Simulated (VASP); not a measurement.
A convergence study with VASP on CeO (space group I4mm): a few settings are varied, all else stays as given below, so the limit is that of these other settings. The cell's lengths are 1 % over those of the tabulated start and one atom is moved, so it is off equilibrium.

```yaml
crystal:
  lattice:
    - [0.00000, 2.50797, 2.50797]
    - [2.50797, 0.00000, 2.50797]
    - [2.50797, 2.50797, 0.00000]
  atoms:
    - { symbol: Ce, position: [0.00000, 0.00000, 0.00000] }
    - { symbol: O, position: [0.48792, 0.51208, 0.51208] }
```

The numbers are results of PBEsol GGA, VASP's PBE PAW potentials (set 64) (plane waves; VASP 6.6.1), not measurements. The last row used: 900 eV cut-off, 10×10×10 Γ-centred mesh, first-order Methfessel-Paxton smearing of 0.10 eV, potentials Ce O_h.

Energies of different potentials or hybrids have different zeros. Ce_3 holds the 4f electron in the core, so its pressures and forces belong to another model of cerium, not to a better or worse converged one. The jump in pressure with Ce_h O from 700 to 900 eV is out of line with the Ce O series and probably marks another electronic solution, not the cut-off's effect.

```
setting                     E (eV/atom)  pressure (GPa)  largest force (eV/Å)  plane waves
--------------------------  -----------  --------------  --------------------  -----------
ENCUT = 300, POTCAR Ce O        -8.8909          -32.62                 0.342          388
ENCUT = 400, POTCAR Ce O        -8.8340          -12.19                 0.353          589
ENCUT = 520, POTCAR Ce O        -8.8245           -8.72                 0.351          875
ENCUT = 700, POTCAR Ce O        -8.8264           -8.72                 0.350         1363
ENCUT = 900, POTCAR Ce O        -8.8238           -8.53                 0.350         1964
ENCUT = 300, POTCAR Ce_3 O      -8.0127          -16.38                 0.512          388
ENCUT = 400, POTCAR Ce_3 O      -7.9531            4.17                 0.511          589
ENCUT = 520, POTCAR Ce_3 O      -7.9462            7.43                 0.510          875
ENCUT = 700, POTCAR Ce_3 O      -7.9482            7.31                 0.510         1363
ENCUT = 900, POTCAR Ce_3 O      -7.9485            7.49                 0.510         1964
ENCUT = 300, POTCAR Ce_h O      -8.8904          -33.24                 0.344          388
ENCUT = 400, POTCAR Ce_h O      -8.8327          -12.28                 0.351          589
ENCUT = 700, POTCAR Ce_h O      -8.8281           -8.71                 0.350         1363
ENCUT = 900, POTCAR Ce_h O      -8.8268           -6.30                 0.350         1964
ENCUT = 300, POTCAR Ce O_s          ___             ___                 0.351          388
ENCUT = 400, POTCAR Ce O_s      -8.8243           -8.91                 0.352          589
ENCUT = 520, POTCAR Ce O_s      -8.8237           -8.67                 0.352          875
ENCUT = 700, POTCAR Ce O_s      -8.8238           -8.45                 0.352         1363
ENCUT = 900, POTCAR Ce O_s      -8.8211           -8.44                 0.352         1964
ENCUT = 300, POTCAR Ce O_h      -8.2123         -134.99                 0.379          388
ENCUT = 400, POTCAR Ce O_h      -8.3627          -91.22                 0.380          589
ENCUT = 520, POTCAR Ce O_h          ___             ___                 0.348          875
ENCUT = 700, POTCAR Ce O_h      -8.8161          -15.12                 0.350         1363
ENCUT = 900, POTCAR Ce O_h      -8.8242           -8.89                 0.348         1964
```

### Question
Complete the blanks.

### Answer

- ENCUT = 520, POTCAR Ce O_h, E (eV/atom): -8.7002
- ENCUT = 520, POTCAR Ce O_h, pressure (GPa): -44.54
- ENCUT = 300, POTCAR Ce O_s, E (eV/atom): -8.8247
- ENCUT = 300, POTCAR Ce O_s, pressure (GPa): -9.78

Left out are rungs that failed or repeat a setting and relaxations that didn't move; long series are thinned to 24 rows.

The structure comes from a computed database's CeO entry (space group no. 225); how it stands against other phases isn't given here. The cell was not relaxed at this level, it is distorted from the ideal structure. The run is not spin-polarised, so no magnetic state was tried.
